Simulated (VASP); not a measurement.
Given:

```xyz
6
Lattice="4.8327 0.0000 0.0000 0.0000 4.8327 0.0000 0.0000 0.0000 3.2408" Properties=species:S:1:pos:R:3 pbc="T T T"
Sn     0.0000     0.0000     3.2408
Sn     2.4164     2.4164     1.6204
O      1.4816     1.4816     0.0000
O      3.8980     0.9347     1.6204
O      0.9347     3.8980     1.6204
O      3.3511     3.3511     0.0000
```

Level of theory: PBE GGA, VASP's PBE PAW potentials (set 64) (plane waves; VASP 6.6.1). Settings: 600 eV cut-off, 8×8×10 Γ-centred mesh, Gaussian smearing of 0.050 eV, potentials Sn_d O.

Unless said otherwise, spin-orbit coupling is left out, though it shifts the bands of the heavy elements here.

Each row applies one change to this cell, which was relaxed at other settings and keeps the small stress of the first row; at a fixed cut-off the stress holds a Pulay part, so it need not integrate to ΔE exactly. Stress is in GPa, positive when the cell is compressed; gaps are those on the k-mesh, and 0.00 means metallic.

```json
[
 {"change": "none", "ΔE (meV/atom)": "0.0", "σxx": "-0.16", "σyy": "-0.16", "σzz": "0.00", "largest shear component, with its sign (GPa)": "0.00", "largest force (eV/Å)": "0.007", "gap (eV)": "0.64"},
 {"change": "shear strain γ_xy = +0.5 % with the ions relaxed", "ΔE (meV/atom)": "0.2", "σxx": "-0.16", "σyy": "-0.16", "σzz": "-0.01", "largest shear component, with its sign (GPa)": "-0.88", "largest force (eV/Å)": "0.005", "gap (eV)": "0.64"},
 {"change": "shear strain γ_xy = -0.5 % with the ions relaxed", "ΔE (meV/atom)": "0.2", "σxx": "-0.16", "σyy": "-0.16", "σzz": "-0.01", "largest shear component, with its sign (GPa)": "0.88", "largest force (eV/Å)": "0.005", "gap (eV)": "0.64"},
 {"change": "shear strain γ_xy = +1.0 % with the ions relaxed", "ΔE (meV/atom)": "0.7", "σxx": "-0.14", "σyy": "-0.14", "σzz": "0.01", "largest shear component, with its sign (GPa)": "-1.77", "largest force (eV/Å)": "0.003", "gap (eV)": "0.64"},
 {"change": "shear strain γ_xy = -1.0 % with the ions relaxed", "ΔE (meV/atom)": "0.7", "σxx": "-0.14", "σyy": "-0.14", "σzz": "0.01", "largest shear component, with its sign (GPa)": "1.77", "largest force (eV/Å)": "0.003", "gap (eV)": "0.64"},
 {"change": "shear strain γ_xy = +1.5 % with the ions relaxed", "ΔE (meV/atom)": "1.6", "σxx": "-0.11", "σyy": "-0.11", "σzz": "0.04", "largest shear component, with its sign (GPa)": "-2.65", "largest force (eV/Å)": "0.002", "gap (eV)": "0.64"},
 {"change": "shear strain γ_xy = -1.5 % with the ions relaxed", "ΔE (meV/atom)": "1.6", "σxx": "-0.11", "σyy": "-0.11", "σzz": "0.04", "largest shear component, with its sign (GPa)": "2.65", "largest force (eV/Å)": "0.002", "gap (eV)": "0.64"},
 {"change": "shear strain γ_xy = +2.0 % with the ions relaxed", "ΔE (meV/atom)": "2.8", "σxx": "-0.07", "σyy": "-0.07", "σzz": "0.07", "largest shear component, with its sign (GPa)": "-3.54", "largest force (eV/Å)": "0.002", "gap (eV)": "0.64"},
 {"change": "shear strain γ_xy = -2.0 % with the ions relaxed", "ΔE (meV/atom)": "2.8", "σxx": "-0.07", "σyy": "-0.07", "σzz": "0.07", "largest shear component, with its sign (GPa)": "3.54", "largest force (eV/Å)": "0.002", "gap (eV)": "0.64"},
 {"change": "shear strain γ_xy = +2.5 % with the ions relaxed", "ΔE (meV/atom)": "4.4", "σxx": "-0.01", "σyy": "-0.01", "σzz": "0.12", "largest shear component, with its sign (GPa)": "-4.42", "largest force (eV/Å)": "0.003", "gap (eV)": "0.64"},
 {"change": "shear strain γ_xy = -2.5 % with the ions relaxed", "ΔE (meV/atom)": "4.4", "σxx": "-0.01", "σyy": "-0.01", "σzz": "0.12", "largest shear component, with its sign (GPa)": "4.42", "largest force (eV/Å)": "0.003", "gap (eV)": "0.64"},
 {"change": "shear strain γ_xy = +3.0 % with the ions relaxed", "ΔE (meV/atom)": "6.3", "σxx": "0.06", "σyy": "0.06", "σzz": "0.18", "largest shear component, with its sign (GPa)": "-5.31", "largest force (eV/Å)": "0.003", "gap (eV)": "0.64"},
 {"change": "shear strain γ_xy = -3.0 % with the ions relaxed", "ΔE (meV/atom)": "6.3", "σxx": "0.06", "σyy": "0.06", "σzz": "0.18", "largest shear component, with its sign (GPa)": "5.31", "largest force (eV/Å)": "0.003", "gap (eV)": "0.64"}
]
```

Failed runs are left out, and for metals the shear rows, which the mesh's noise covers.

The compound is SnO2 in the rutile structure.
